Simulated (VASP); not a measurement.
Method: PBEsol GGA, VASP's PBE PAW potentials (set 64) (plane waves; VASP).

VASP input:

### KPOINTS
```
K-points
0
Gamma
12 12 7
0 0 0
```

### POSCAR
```
Tl
1.0
  1.7179779367  -2.9756251733   0.0000000000
  1.7179779367   2.9756251733   0.0000000000
  0.0000000000   0.0000000000   5.5623181312
Tl
2
direct
  0.3333330000   0.6666670000   0.2500000000
  0.6666670000   0.3333330000   0.7500000000
```

**INCAR**
```
# general
SYSTEM =Tl
PREC   =Accurate
ENCUT  =500
LREAL  =F
LASPH  =T

# electronic loop
EDIFF  =1E-6
NELM   =100
ALGO   =Normal
LMAXMIX=4

# smearing
ISMEAR =1
SIGMA  =0.1

# functional
GGA    =PS

# ions
IBRION =2
NSW    =40
ISIF   =3
EDIFFG =-0.02

# output
LWAVE  =F
LCHARG =F
```

POTCAR, in this order: Tl_d (PBE.64 set). Program: vasp_std.

What VASP printed:

File OSZICAR:
```
       N       E                     dE             d eps       ncg     rms          rms(c)
DAV:   1     0.122575149009E+03    0.12258E+03   -0.14277E+04  2608   0.141E+03
DAV:   2    -0.332583542167E+01   -0.12590E+03   -0.12459E+03  2737   0.290E+02
DAV:   3    -0.531657228347E+01   -0.19907E+01   -0.19754E+01  3114   0.327E+01
DAV:   4    -0.532819890122E+01   -0.11627E-01   -0.11621E-01  2878   0.241E+00
DAV:   5    -0.532832452086E+01   -0.12562E-03   -0.12562E-03  2981   0.268E-01    0.311E+00
DAV:   6    -0.526386147540E+01    0.64463E-01   -0.12666E-01  2737   0.305E+00    0.218E+00
DAV:   7    -0.525274797093E+01    0.11114E-01   -0.47849E-02  2689   0.185E+00    0.846E-01
DAV:   8    -0.525187812058E+01    0.86985E-03   -0.28515E-03  2726   0.457E-01    0.486E-02
DAV:   9    -0.525187968880E+01   -0.15682E-05   -0.14055E-05  3153   0.363E-02    0.101E-02
DAV:  10    -0.525188213564E+01   -0.24468E-05   -0.27889E-06  2117   0.166E-02    0.117E-03
DAV:  11    -0.525188221382E+01   -0.78175E-07   -0.32821E-07  1401   0.531E-03
   1 F= -.52518822E+01 E0= -.52520762E+01  d E =-.525188E+01
       N       E                     dE             d eps       ncg     rms          rms(c)
DAV:   1    -0.527163436115E+01   -0.19752E-01   -0.69476E-01  2649   0.657E+00    0.580E-01
DAV:   2    -0.526046770837E+01    0.11167E-01   -0.99899E-03  2691   0.101E+00    0.327E-01
DAV:   3    -0.525540489874E+01    0.50628E-02   -0.85333E-03  2709   0.898E-01    0.995E-02
DAV:   4    -0.525536461003E+01    0.40289E-04   -0.73956E-04  2735   0.228E-01    0.181E-02
DAV:   5    -0.525535947515E+01    0.51349E-05   -0.38623E-05  2831   0.592E-02    0.105E-02
DAV:   6    -0.525535886754E+01    0.60761E-06   -0.28668E-06  2336   0.154E-02
   2 F= -.52553589E+01 E0= -.52556949E+01  d E =-.347665E-02
       N       E                     dE             d eps       ncg     rms          rms(c)
DAV:   1    -0.539579538872E+01   -0.14044E+00   -0.55862E+00  2668   0.187E+01    0.166E+00
DAV:   2    -0.530490307065E+01    0.90892E-01   -0.76234E-02  2660   0.272E+00    0.937E-01
DAV:   3    -0.526289546201E+01    0.42008E-01   -0.71019E-02  2705   0.256E+00    0.286E-01
DAV:   4    -0.526271385752E+01    0.18160E-03   -0.58807E-03  2689   0.647E-01    0.569E-02
DAV:   5    -0.526265256230E+01    0.61295E-04   -0.40137E-04  2789   0.196E-01    0.324E-02
DAV:   6    -0.526264199354E+01    0.10569E-04   -0.36301E-05  2703   0.586E-02    0.376E-03
DAV:   7    -0.526264193969E+01    0.53857E-07   -0.96856E-07  1529   0.858E-03
   3 F= -.52626419E+01 E0= -.52626639E+01  d E =-.107597E-01
       N       E                     dE             d eps       ncg     rms          rms(c)
DAV:   1    -0.575296707721E+01   -0.49033E+00   -0.22223E+01  2669   0.373E+01    0.325E+00
DAV:   2    -0.541433857349E+01    0.33863E+00   -0.26561E-01  2645   0.485E+00    0.186E+00
DAV:   3    -0.525213064597E+01    0.16221E+00   -0.26376E-01  2695   0.472E+00    0.515E-01
DAV:   4    -0.525126611250E+01    0.86453E-03   -0.21216E-02  2696   0.122E+00    0.102E-01
DAV:   5    -0.525107971687E+01    0.18640E-03   -0.89821E-04  2774   0.286E-01    0.550E-02
DAV:   6    -0.525108287239E+01   -0.31555E-05   -0.58633E-05  2742   0.667E-02    0.421E-03
DAV:   7    -0.525108306489E+01   -0.19250E-06   -0.72151E-07  1751   0.782E-03
   4 F= -.52510831E+01 E0= -.52510864E+01  d E =0.799149E-03
       N       E                     dE             d eps       ncg     rms          rms(c)
DAV:   1    -0.560546341328E+01   -0.35438E+00   -0.14669E+01  2634   0.299E+01    0.261E+00
DAV:   2    -0.537647015002E+01    0.22899E+00   -0.18773E-01  2676   0.399E+00    0.153E+00
DAV:   3    -0.526338484146E+01    0.11309E+00   -0.18825E-01  2721   0.391E+00    0.297E-01
DAV:   4    -0.526365529858E+01   -0.27046E-03   -0.11576E-02  2693   0.875E-01    0.862E-02
DAV:   5    -0.526365011044E+01    0.51881E-05   -0.27770E-04  2794   0.169E-01    0.333E-02
DAV:   6    -0.526364006433E+01    0.10046E-04   -0.43134E-05  2718   0.651E-02    0.339E-03
DAV:   7    -0.526364014609E+01   -0.81760E-07   -0.86222E-07  1594   0.825E-03
   5 F= -.52636401E+01 E0= -.52636394E+01  d E =-.117579E-01
       N       E                     dE             d eps       ncg     rms          rms(c)
DAV:   1    -0.526707173243E+01   -0.34317E-02   -0.14315E-01  2674   0.297E+00    0.262E-01
DAV:   2    -0.526480005533E+01    0.22717E-02   -0.18370E-03  2653   0.447E-01    0.150E-01
DAV:   3    -0.526372909257E+01    0.10710E-02   -0.18074E-03  2724   0.426E-01    0.405E-02
DAV:   4    -0.526372546512E+01    0.36274E-05   -0.14702E-04  2681   0.103E-01    0.832E-03
DAV:   5    -0.526372455371E+01    0.91141E-06   -0.65510E-06  2805   0.248E-02
   6 F= -.52637246E+01 E0= -.52637429E+01  d E =-.118423E-01
       N       E                     dE             d eps       ncg     rms          rms(c)
DAV:   1    -0.526406204877E+01   -0.33658E-03   -0.14328E-02  2676   0.940E-01    0.834E-02
DAV:   2    -0.526383120790E+01    0.23084E-03   -0.18603E-04  2645   0.142E-01    0.478E-02
DAV:   3    -0.526372247826E+01    0.10873E-03   -0.18504E-04  2724   0.136E-01    0.126E-02
DAV:   4    -0.526372283786E+01   -0.35960E-06   -0.14748E-05  2672   0.328E-02    0.265E-03
DAV:   5    -0.526372273583E+01    0.10203E-06   -0.63691E-07  1422   0.806E-03
   7 F= -.52637227E+01 E0= -.52637330E+01  d E =-.118405E-01
       N       E                     dE             d eps       ncg     rms          rms(c)
DAV:   1    -0.527395450057E+01   -0.10232E-01   -0.19671E-01  2598   0.402E+00    0.569E-01
DAV:   2    -0.526503383835E+01    0.89207E-02   -0.19287E-02  2600   0.121E+00    0.188E-01
DAV:   3    -0.526381693405E+01    0.12169E-02   -0.40787E-03  2626   0.569E-01    0.137E-01
DAV:   4    -0.526377396284E+01    0.42971E-04   -0.22849E-04  2646   0.106E-01    0.167E-02
DAV:   5    -0.526376634656E+01    0.76163E-05   -0.52576E-05  2666   0.632E-02    0.109E-02
DAV:   6    -0.526376648471E+01   -0.13815E-06   -0.12494E-06  1550   0.943E-03
   8 F= -.52637665E+01 E0= -.52637725E+01  d E =-.437489E-04
       N       E                     dE             d eps       ncg     rms          rms(c)
DAV:   1    -0.526540823830E+01   -0.16419E-02   -0.30913E-02  2598   0.160E+00    0.227E-01
DAV:   2    -0.526401526931E+01    0.13930E-02   -0.29847E-03  2600   0.473E-01    0.752E-02
DAV:   3    -0.526382053582E+01    0.19473E-03   -0.64121E-04  2632   0.225E-01    0.556E-02
DAV:   4    -0.526380822911E+01    0.12307E-04   -0.33792E-05  2662   0.411E-02    0.567E-03
DAV:   5    -0.526380745868E+01    0.77043E-06   -0.86333E-06  2637   0.257E-02
   9 F= -.52638075E+01 E0= -.52638149E+01  d E =-.847229E-04
```

### OUTCAR
```
------------------------ aborting loop because EDIFF is reached ----------------------------------------
  FORCE on cell =-STRESS in cart. coord.  units (eV):
  Direction    XX          YY          ZZ          XY          YZ          ZX
  --------------------------------------------------------------------------------------
  Total       -0.0061393     -0.0061393     -0.0112938      0.0000000     -0.0000000      0.0000000
  in kB       -0.1715768     -0.1715768     -0.3156310      0.0000000     -0.0000000      0.0000000
  external PRESSURE =      -0.2195949 kB  Pullay stress =       0.0000000 kB
  volume of cell :       57.33
      direct lattice vectors                 reciprocal lattice vectors
     1.755547404 -3.040697406 -0.000000000     0.284811449 -0.164435961 -0.000000000
     1.755547404  3.040697406  0.000000000     0.284811449  0.164435961 -0.000000000
     0.000000000  0.000000000  5.369741016     0.000000000 -0.000000000  0.186228721
 POSITION                                       TOTAL-FORCE (eV/Angst)
 -----------------------------------------------------------------------------------
      1.75555      1.01357      1.34244         0.000000     -0.000000     -0.000000
      1.75555     -1.01357      4.02731        -0.000000      0.000000      0.000000
 -----------------------------------------------------------------------------------
    total drift:                                0.000000      0.000455      0.000009
  FREE ENERGIE OF THE ION-ELECTRON SYSTEM (eV)
  ---------------------------------------------------
  free  energy   TOTEN  =        -5.2638074587 eV

  energy  without entropy=       -5.2638298089  energy(sigma->0) =       -5.26381491

 reached required accuracy - stopping structural energy minimisation
```
(Selected blocks of OUTCAR.)

File CONTCAR:
```
Tl
   1.00000000000000
     1.7555474040370818   -3.0406974061325158   -0.0000000000000000
     1.7555474040370818    3.0406974061325158    0.0000000000000000
     0.0000000000000000    0.0000000000000000    5.3697410158548777
  Tl
     2
Direct
     0.3333330000000032    0.6666669999999968    0.2500000000000000
     0.6666669999999968    0.3333330000000032    0.7500000000000000
```

The compound is Tl in the hcp structure. This run relaxes it. Symmetry was kept, so distortions that lower it aren't found.
